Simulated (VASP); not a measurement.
# BiSb (Pm-3m) in VASP: notebook, part 2 of 2

VASP 6.6.1.

**3. Single point, PBEsol**

This run uses another cell than the first one, of 28.07 Å³/atom.

File INCAR:

```
PREC = Accurate ; ENCUT = 500
EDIFF = 1E-6 ; ISMEAR = 0
SIGMA = 0.05 ; LREAL = False
LASPH = True ; NELM = 120
ALGO = Normal ; ISIF = 2
LWAVE = False ; LCHARG = False
GGA = PS ; NBANDS = 17
GGA_COMPAT = False
```

File KPOINTS:

```
Automatic mesh
0
Gamma
  4 4 4
```

File POSCAR:

```
BiSb
1.0
    3.8289299078      0.0000000000      0.0000000000
    0.0000000000      3.8289299078      0.0000000000
    0.0000000000      0.0000000000      3.8289299078
Bi Sb
1 1
Direct
    0.0000000000      0.0000000000      0.0000000000
    0.5000000000      0.5000000000      0.5000000000
```

Potentials or basis: VASP PAW PBE potentials, release 64 (Bi_d, Sb).

Launch:

```
$ cat potpaw_PBE.64/Bi_d/POTCAR potpaw_PBE.64/Sb/POTCAR > POTCAR
$ mpirun -np 1 vasp_std > vasp.out
```

OUTCAR:

```text
PREC = Accurate
   ENCUT = 500
   EDIFF = 1E-6
   ISMEAR = 0
   LREAL = False
   LASPH = True
   NELM = 120
   ISIF = 2
   GGA = PS

 ion  position               nearest neighbor table
   1  0.000  0.000  0.000-   2 3.32   2 3.32   2 3.32   2 3.32   2 3.32   2 3.32   2 3.32   2 3.32

   2  0.500  0.500  0.500-   1 3.32   1 3.32   1 3.32   1 3.32   1 3.32   1 3.32   1 3.32   1 3.32

  LATTYP: Found a simple cubic cell.
 ALAT       =     3.8289299078

  Lattice vectors:

 A1 = (   3.8289299078,   0.0000000000,   0.0000000000)
 A2 = (   0.0000000000,   3.8289299078,   0.0000000000)
 A3 = (   0.0000000000,   0.0000000000,   3.8289299078)

Analysis of symmetry for initial positions (statically):
=====================================================================
 Subroutine PRICEL returns:
 Original cell was already a primitive cell.

 Routine SETGRP: Setting up the symmetry group for a
 simple cubic supercell.

 Subroutine GETGRP returns: Found 48 space group operations
 (whereof 48 operations were pure point group operations)
 out of a pool of 48 trial point group operations.

The static configuration has the point symmetry O_h .

Analysis of symmetry for dynamics (positions and initial velocities):
=====================================================================
 Subroutine PRICEL returns:
 Original cell was already a primitive cell.

 Routine SETGRP: Setting up the symmetry group for a
 simple cubic supercell.

 Subroutine GETGRP returns: Found 48 space group operations
 (whereof 48 operations were pure point group operations)
 out of a pool of 48 trial point group operations.

The dynamic configuration has the point symmetry O_h .

 Subroutine INISYM returns: Found 48 space group operations
 (whereof 48 operations are pure point group operations),
 and found     1 'primitive' translations

----------------------------------------------------------------------------------------

                                     Primitive cell

  volume of cell :      56.1348

  direct lattice vectors                    reciprocal lattice vectors
     3.828929908  0.000000000  0.000000000     0.261169576  0.000000000  0.000000000
     0.000000000  3.828929908  0.000000000     0.000000000  0.261169576  0.000000000
     0.000000000  0.000000000  3.828929908     0.000000000  0.000000000  0.261169576

  length of vectors
     3.828929908  3.828929908  3.828929908     0.261169576  0.261169576  0.261169576

  position of ions in fractional coordinates (direct lattice)
     0.000000000  0.000000000  0.000000000
     0.500000000  0.500000000  0.500000000

  ion indices of the primitive-cell ions
   primitive index   ion index
                 1           1
                 2           2

----------------------------------------------------------------------------------------

 KPOINTS: Automatic mesh

Automatic generation of k-mesh.
 Grid dimensions read from file:
 generate k-points for:    4    4    4

 Generating k-lattice:

  Cartesian coordinates                     Fractional coordinates (reciprocal lattice)
     0.065292394  0.000000000  0.000000000     0.250000000  0.000000000  0.000000000
     0.000000000  0.065292394  0.000000000     0.000000000  0.250000000  0.000000000
     0.000000000  0.000000000  0.065292394     0.000000000  0.000000000  0.250000000

  Length of vectors
     0.065292394  0.065292394  0.065292394

  Shift w.r.t. Gamma in fractional coordinates (k-lattice)
     0.000000000  0.000000000  0.000000000

 Subroutine IBZKPT returns following result:
 ===========================================

 Found     10 irreducible k-points:

 Following reciprocal coordinates:
            Coordinates               Weight
  0.000000  0.000000  0.000000      1.000000
  0.250000  0.000000  0.000000      6.000000
  0.500000  0.000000  0.000000      3.000000
  0.250000  0.250000  0.000000     12.000000
  0.500000  0.250000  0.000000     12.000000
  0.500000  0.500000  0.000000      3.000000
  0.250000  0.250000  0.250000      8.000000
  0.500000  0.250000  0.250000     12.000000
  0.500000  0.500000  0.250000      6.000000
  0.500000  0.500000  0.500000      1.000000
   k-points           NKPTS =     10   k-points in BZ     NKDIM =     10   number of bands    NBANDS=     17
   number of dos      NEDOS =    301   number of ions     NIONS =      2
   total plane-waves  NPLWV =  21952
   dimension x,y,z NGX =    28 NGY =   28 NGZ =   28
   dimension x,y,z NGXF=    56 NGYF=   56 NGZF=   56
   ions per type =               1   1
   NGX,Y,Z   is equivalent  to a cutoff of  12.16, 12.16, 12.16 a.u.
   NGXF,Y,Z  is equivalent  to a cutoff of  24.31, 24.31, 24.31 a.u.
 SYSTEM =  unknown system
   PREC   = accura    normal or accurate (medium, high low for compatibility)
   ISTART =      0    job   : 0-new  1-cont  2-samecut
   ICHARG =      2    charge: 1-file 2-atom 10-const
   ISPIN  =      1    spin polarized calculation?
   LNONCOLLINEAR =      F non collinear calculations
   LSORBIT =      F    spin-orbit coupling
   LASPH  =      T    aspherical Exc in radial PAW
   ENCUT  =  500.0 eV  36.75 Ry    6.06 a.u.   6.98  6.98  6.98*2*pi/ulx,y,z
   NELM   =    120;   NELMIN=  2; NELMDL= -5     # of ELM steps
   EDIFF  = 0.1E-05   stopping-criterion for ELM
   LREAL  =      F    real-space projection
   EDIFFG = 0.1E-04   stopping-criterion for IOM
   NSW    =      0    number of steps for IOM
   IBRION =     -1    ionic relax: 0-MD 1-quasi-New 2-CG
   NFREE  =      0    steps in history (QN), initial steepest desc. (CG)
   ISIF   =      2    stress and relaxation
   ISYM   =      2    0-nonsym 1-usesym 2-fastsym
   POTIM  = 0.5000    time-step for ionic-motion
   TEBEG  =    0.0;   TEEND  =   0.0 temperature during run
   PSTRESS=    0.0 pullay stress
   NELECT =      20.0000    total number of electrons
   NUPDOWN=      -1.0000    fix difference up-down
   EMIN   =  10.00;   EMAX   =-10.00  energy-range for DOS
   EFERMI =   0.00;   METHOD = LEGACY
   ISMEAR =     0;   SIGMA  =   0.05  broadening in eV -4-tet -1-fermi 0-gaus
   EFERMI_NEDOS =   21; number of points for ismear=-14 and -15
   IALGO  =     38    algorithm
   IMIX   =      4    mixing-type and parameters
     AMIX     =   0.40;   BMIX     =  1.00
     AMIX_MAG =   1.60;   BMIX_MAG =  1.00
  volume/ion in A,a.u.               =      28.07       189.41
  Fermi-wavevector in a.u.,A,eV,Ry     =   1.160577  2.193173 18.326227  1.346940
  Thomas-Fermi vector in A             =   2.297158
   LORBIT       =      0    0 simple, 1 ext, 2 COOP (PROOUT), +10 PAW based schemes
   GGA     = PS    functional components
   LHFCALC =     F    Hartree Fock is set to
   AEXX    =    0.0000 exact exchange contribution
   IVDW    =     0    specifies the selected vdW correction
   LEPSILON=     F    determine dielectric tensor
   LRPA    =     F    only Hartree local field effects (RPA)
 non-spin polarized calculation
 Gauss-broadening in eV      SIGMA  =   0.05
  energy-cutoff  :      500.00
  volume of cell :       56.13
 maximum number of plane-waves:      1452
 NGX is ok and might be reduce to    28
   NGX = 13   NGY = 13   NGZ = 13

 number of electron      19.9999990 magnetization

 Free energy of the ion-electron system (eV)
  ---------------------------------------------------
  ext. energy  EPLUGINS =         0.00000000
  ---------------------------------------------------
  free energy    TOTEN  =        -8.72194903 eV

  energy without entropy =       -8.72194903  energy(sigma->0) =       -8.72194903

 E-fermi :   8.0979     XC(G=0): -10.5427

 val. band max:        7.8661014465   @ k =   0.2500   0.2500   0.0000
 cond. band min:       8.3324618128   @ k =   0.5000   0.0000   0.0000
 fundamental gap:      0.4663603663
 Fermi energy:         8.0978911683

 k-point     1 :       0.0000    0.0000    0.0000
  band No.  band energies     occupation
      1     -14.5722      2.00000
      2     -14.5722      2.00000
      3     -14.5103      2.00000
      4     -14.5103      2.00000
      5     -14.5103      2.00000
      6      -5.0965      2.00000
[... 9 lines left out ...]
     16      19.5586      0.00000
     17      19.6011      0.00000
[... 161 lines left out ...]
 k-point    10 :       0.5000    0.5000    0.5000
  band No.  band energies     occupation
      1     -14.5501      2.00000
      2     -14.5501      2.00000
      3     -14.5501      2.00000
      4     -14.4790      2.00000
      5     -14.4790      2.00000
      6      -1.4466      2.00000
[... 9 lines left out ...]
     16      23.4640      0.00000
     17      24.1635      0.00000

------------------------ aborting loop because EDIFF is reached ----------------------------------------

  FORCE on cell =-STRESS in cart. coord.  units (eV):
  Direction    XX          YY          ZZ          XY          YZ          ZX
  --------------------------------------------------------------------------------------
  -------------------------------------------------------------------------------------
  Total        0.0295197      0.0295197      0.0295197      0.0000000      0.0000000      0.0000000
  in kB        0.8425396      0.8425396      0.8425396      0.0000000      0.0000000      0.0000000
  external PRESSURE =       0.8425396 kB  Pullay stress =       0.0000000 kB

 VOLUME and BASIS-vectors are now :
 -----------------------------------------------------------------------------
  energy-cutoff  :      500.00
  volume of cell :       56.13
      direct lattice vectors                 reciprocal lattice vectors
     3.828929908  0.000000000  0.000000000     0.261169576  0.000000000  0.000000000
     0.000000000  3.828929908  0.000000000     0.000000000  0.261169576  0.000000000
     0.000000000  0.000000000  3.828929908     0.000000000  0.000000000  0.261169576

 POSITION                                       TOTAL-FORCE (eV/Angst)
 -----------------------------------------------------------------------------------
      0.00000      0.00000      0.00000         0.000000      0.000000      0.000000
      1.91446      1.91446      1.91446         0.000000      0.000000      0.000000
 -----------------------------------------------------------------------------------
    total drift:                               -0.000000      0.000000     -0.000000

  FREE ENERGIE OF THE ION-ELECTRON SYSTEM (eV)
  ---------------------------------------------------
  free  energy   TOTEN  =        -8.7219490287 eV

  energy  without entropy=       -8.7219490287  energy(sigma->0) =       -8.72194903
```

OSZICAR:

```text
N       E                     dE             d eps       ncg     rms          rms(c)
DAV:   1     0.151670971264E+03    0.15167E+03   -0.95090E+03   340   0.118E+03
DAV:   2     0.129924751065E+01   -0.15037E+03   -0.14748E+03   373   0.317E+02
DAV:   3    -0.851688681426E+01   -0.98161E+01   -0.97797E+01   425   0.845E+01
DAV:   4    -0.874261819576E+01   -0.22573E+00   -0.22562E+00   426   0.140E+01
DAV:   5    -0.875113000951E+01   -0.85118E-02   -0.85117E-02   497   0.244E+00    0.176E+00
DAV:   6    -0.872555097744E+01    0.25579E-01   -0.55899E-02   468   0.208E+00    0.100E+00
DAV:   7    -0.872234695031E+01    0.32040E-02   -0.16085E-02   461   0.931E-01    0.318E-01
DAV:   8    -0.872194845133E+01    0.39850E-03   -0.16033E-03   405   0.344E-01    0.294E-02
DAV:   9    -0.872194972484E+01   -0.12735E-05   -0.13007E-04   412   0.700E-02    0.211E-02
DAV:  10    -0.872194902866E+01    0.69619E-06   -0.84488E-06   472   0.223E-02
   1 F= -.87219490E+01 E0= -.87219490E+01  d E =-.287639E-11
```

stdout:

```text
POSCAR found type information on POSCAR BiSb
 POSCAR found :  2 types and       2 ions
 scaLAPACK will be used
 -----------------------------------------------------------------------------
|                                                                             |
|                                                                             |
|     You enforced a specific xc type in the INCAR file but a different       |
|     I HOPE YOU KNOW WHAT YOU ARE DOING!                                     |
|                                                                             |
 -----------------------------------------------------------------------------

 LDA part: xc-table for (Slater+PW92), standard interpolation
 POSCAR, INCAR and KPOINTS ok, starting setup
 FFT: planning ... GRIDC
 FFT: planning ... GRID_SOFT
 FFT: planning ... GRID
 WAVECAR not read
 entering main loop
```

It took 5.5 s on 1 thread of Intel Xeon Platinum 8559C (Emerald Rapids), shared host; peak memory 0.15 GiB.

What came out:

```yaml
Free_energy: -8.7219 eV
Pressure: 0.1 GPa
Band_gap_on_the_k_mesh: zero (bands 10 and 11 overlap by 4.04 eV)
```

Levels at points of the mesh, in eV from the Fermi level:
| k point | band 7 | band 8 | band 9 | band 10 | band 11 | band 12 | band 13 | band 14 |
| --- | --- | --- | --- | --- | --- | --- | --- | --- |
| (0.00, 0.00, 0.00) | -6.46 | -1.63 | -1.63 | -1.63 | 3.55 | 3.55 | 5.89 | 5.89 |
| (0.50, 0.00, 0.00) | -9.88 | -0.43 | 0.23 | 1.06 | 1.06 | 1.24 | 1.24 | 5.27 |
| (0.50, 0.50, 0.00) | -8.40 | -5.19 | -5.19 | 1.78 | 2.31 | 4.01 | 4.01 | 6.53 |
| (0.50, 0.50, 0.50) | -7.57 | -2.36 | -2.36 | -2.36 | -2.26 | -2.26 | -2.26 | 15.37 |

Caveat: the k points lie up to 0.41 Å⁻¹ apart, too coarse for converged energies and pressures of a metal; the PAW data sets were made with another functional, which shifts forces and pressure a little; spin-orbit coupling is left out, which moves the levels of the heavy elements.

**4. Single point, PBEsol**

This run uses another cell than the first one, of 30.03 Å³/atom.

File INCAR:

```
SYSTEM = BiSb
  PREC = Accurate
  ENCUT = 500
  EDIFF = 1E-6
  ISMEAR = 0
  SIGMA = 0.05
  LREAL = .False.
  LASPH = .True.
  NELM = 120
  ALGO = Normal
  ISIF = 2
  LWAVE = .False.
  LCHARG = .False.
  GGA = PS
  NBANDS = 17
  GGA_COMPAT = .False.
```

File KPOINTS:

```
Automatic mesh
0
Gamma
  4 4 4
  0 0 0
```

File POSCAR:

```
BiSb
1.0
    3.9161668759      0.0000000000      0.0000000000
    0.0000000000      3.9161668759      0.0000000000
    0.0000000000      0.0000000000      3.9161668759
Bi Sb
1 1
Direct
    0.0000000000      0.0000000000      0.0000000000
    0.5000000000      0.5000000000      0.5000000000
```

Launch:

```
$ cat potpaw_PBE.64/Bi_d/POTCAR potpaw_PBE.64/Sb/POTCAR > POTCAR
$ mpirun -np 1 vasp_std > vasp.out
```

It took 5.6 s on 1 thread of Intel Xeon Platinum 8559C (Emerald Rapids), shared host; peak memory 0.16 GiB.

It converged, with:

- Free energy: -8.6707 eV
- Pressure: -3.8 GPa
- Band gap on the k mesh: zero (bands 10 and 11 overlap by 3.71 eV)

Levels at points of the mesh, in eV from the Fermi level:
| k point | band 8 | band 9 | band 10 | band 11 | band 12 | band 13 |
| --- | --- | --- | --- | --- | --- | --- |
| (0.00, 0.00, 0.00) | -1.42 | -1.42 | -1.42 | 3.72 | 3.72 | 5.45 |
| (0.50, 0.00, 0.00) | -0.48 | 0.12 | 1.07 | 1.07 | 1.25 | 1.25 |
| (0.50, 0.50, 0.00) | -4.71 | -4.71 | 1.73 | 2.21 | 3.87 | 3.87 |
| (0.50, 0.50, 0.50) | -2.06 | -2.06 | -2.06 | -1.98 | -1.98 | -1.98 |

Caveat: the k points lie up to 0.40 Å⁻¹ apart, too coarse for converged energies and pressures of a metal; the PAW data sets were made with another functional, which shifts forces and pressure a little; spin-orbit coupling is left out, which moves the levels of the heavy elements.

**5. Single point, PBEsol (28.07 Å³/atom)**

This run uses another cell than the first one, of 28.07 Å³/atom.

File INCAR:

```
SYSTEM = BiSb
PREC = Accurate
ENCUT = 500
EDIFF = 1E-6
ISMEAR = 0
SIGMA = 0.02
LREAL = .FALSE.
LASPH = .TRUE.
NELM = 120
ALGO = Normal
ISIF = 2
LWAVE = .FALSE.
LCHARG = .FALSE.
GGA = PS
NBANDS = 17
GGA_COMPAT = .FALSE.
```

File KPOINTS:

```
Automatic mesh
0
G
  10 10 10
  0 0 0
```

File POSCAR:

```
BiSb
1.0
    3.8289000000      0.0000000000      0.0000000000
    0.0000000000      3.8289000000      0.0000000000
    0.0000000000      0.0000000000      3.8289000000
Bi Sb
1 1
Direct
    0.0000000000      0.0000000000      0.0000000000
    0.5000000000      0.5000000000      0.5000000000
```

Launch:

```
$ cat potpaw_PBE.64/Bi_d/POTCAR potpaw_PBE.64/Sb/POTCAR > POTCAR
$ mpirun -np 1 vasp_std > vasp.out
```

It took 16 s on 1 thread of Intel Xeon Platinum 8559C (Emerald Rapids), shared host; peak memory 0.18 GiB.

It converged, with:

```
Free energy            : -8.5969 eV
Pressure               : 0.3 GPa
Band gap on the k mesh : zero (bands 10 and 11 overlap by 4.04 eV)
```

Levels at points of the mesh, in eV from the Fermi level:
| k point | band 8 | band 9 | band 10 | band 11 | band 12 | band 13 |
| --- | --- | --- | --- | --- | --- | --- |
| (0.00, 0.00, 0.00) | -1.99 | -1.99 | -1.99 | 3.19 | 3.19 | 5.53 |
| (0.50, 0.00, 0.00) | -0.79 | -0.12 | 0.70 | 0.70 | 0.88 | 0.88 |
| (0.50, 0.50, 0.00) | -5.55 | -5.55 | 1.42 | 1.95 | 3.65 | 3.65 |
| (0.50, 0.50, 0.50) | -2.72 | -2.72 | -2.72 | -2.62 | -2.62 | -2.62 |

Caveat: the PAW data sets were made with another functional, which shifts forces and pressure a little; spin-orbit coupling is left out, which moves the levels of the heavy elements.

**6. The runs side by side**

| cell | k mesh | smearing | gap on the mesh (eV) | pressure (GPa) |
| --- | --- | --- | --- | --- |
| a = 3.873 Å, 2 atoms | 4 × 4 × 4 | gaussian 0.05 eV | none | -2.1 |
| a = 3.829 Å, 2 atoms | 4 × 4 × 4 | gaussian 0.05 eV | none | 0.1 |
| a = 3.916 Å, 2 atoms | 4 × 4 × 4 | gaussian 0.05 eV | none | -3.8 |
| a = 3.829 Å, 2 atoms | 10 × 10 × 10 | gaussian 0.02 eV | none | 0.3 |

Alike in all rows: task single point; level PBEsol; potentials or basis VASP PAW PBE potentials, release 64 (Bi_d, Sb); no spin polarisation; cutoff (eV) 500.

Caveats: some runs use coarse meshes; the PAW data sets were made with another functional, which shifts forces and pressure a little; spin-orbit coupling is left out, which moves the levels of the heavy elements.

Total energies depend on the potentials used, so only differences within one code and one set of settings carry meaning.
